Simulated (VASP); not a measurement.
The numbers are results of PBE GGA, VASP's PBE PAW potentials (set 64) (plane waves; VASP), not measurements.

Input for VASP

INCAR:
```
SYSTEM = Pt
PREC = Accurate
ENCUT = 480
EDIFF = 1E-7
NELM = 100
ALGO = Normal
LREAL = .FALSE.
LASPH = .TRUE.
ISMEAR = 1
SIGMA = 0.1
GGA = PE
LMAXMIX = 6
LWAVE = .FALSE.
LCHARG = .FALSE.
ISIF = 2
```

POSCAR:
```
Pt
1
   -0.0297447229     1.9829815258     1.9829815258
    1.9829815258    -0.0297447229     1.9829815258
    1.9532368029     1.9532368029     0.0000000000
Pt
1
Direct
  0.0000000000   0.0000000000   0.0000000000
```

### KPOINTS
```
Automatic mesh
0
gamma
  14 14 14
0 0 0
```

POTCAR, in this order: Pt (PBE.64 set). Program: vasp_std.

Output

File OSZICAR:
```
       N       E                     dE             d eps       ncg     rms          rms(c)
DAV:   1     0.324758413398E+02    0.32476E+02   -0.52263E+03  8313   0.958E+02
DAV:   2    -0.612039043891E+01   -0.38596E+02   -0.36913E+02  8077   0.176E+02
DAV:   3    -0.648132037999E+01   -0.36093E+00   -0.35604E+00  9188   0.173E+01
DAV:   4    -0.648247405643E+01   -0.11537E-02   -0.11536E-02  8728   0.103E+00
DAV:   5    -0.648248178442E+01   -0.77280E-05   -0.77284E-05  8745   0.782E-02    0.117E+01
DAV:   6    -0.614144541000E+01    0.34104E+00   -0.93671E-01  7894   0.871E+00    0.618E+00
DAV:   7    -0.610533595225E+01    0.36109E-01   -0.14603E-01  8336   0.335E+00    0.247E+00
DAV:   8    -0.610210295638E+01    0.32330E-02   -0.42847E-03  8273   0.636E-01    0.459E-01
DAV:   9    -0.610197537614E+01    0.12758E-03   -0.52632E-05  8114   0.766E-02    0.155E-02
DAV:  10    -0.610198018799E+01   -0.48119E-05   -0.21587E-06  9065   0.143E-02    0.421E-03
DAV:  11    -0.610198020486E+01   -0.16868E-07   -0.62378E-08  6487   0.245E-03
   1 F= -.61019802E+01 E0= -.61020637E+01  d E =0.250398E-03
```

### OUTCAR
```
------------------------ aborting loop because EDIFF is reached ----------------------------------------
  FORCE on cell =-STRESS in cart. coord.  units (eV):
  Direction    XX          YY          ZZ          XY          YZ          ZX
  --------------------------------------------------------------------------------------
  Total        0.0558472      0.0558472     -0.0174978      0.2051433      0.0000000      0.0000000
  in kB        5.7388334      5.7388334     -1.7980710     21.0804417      0.0000000      0.0000000
  external PRESSURE =       3.2265319 kB  Pullay stress =       0.0000000 kB
  volume of cell :       15.59
      direct lattice vectors                 reciprocal lattice vectors
    -0.029744723  1.982981526  1.982981526    -0.248419277  0.248419277  0.252145566
     1.982981526 -0.029744723  1.982981526     0.248419277 -0.248419277  0.252145566
     1.953236803  1.953236803  0.000000000     0.255985347  0.255985347 -0.252145566
 POSITION                                       TOTAL-FORCE (eV/Angst)
 -----------------------------------------------------------------------------------
      0.00000      0.00000      0.00000         0.000000      0.000000      0.000000
 -----------------------------------------------------------------------------------
    total drift:                                0.000000     -0.000000     -0.000000
  FREE ENERGIE OF THE ION-ELECTRON SYSTEM (eV)
  ---------------------------------------------------
  free  energy   TOTEN  =        -6.1019802049 eV

  energy  without entropy=       -6.1022306029  energy(sigma->0) =       -6.10206367
```
(Selected blocks of OUTCAR.)

The compound is Pt in the fcc structure. This cell was strained or had an atom moved on purpose.
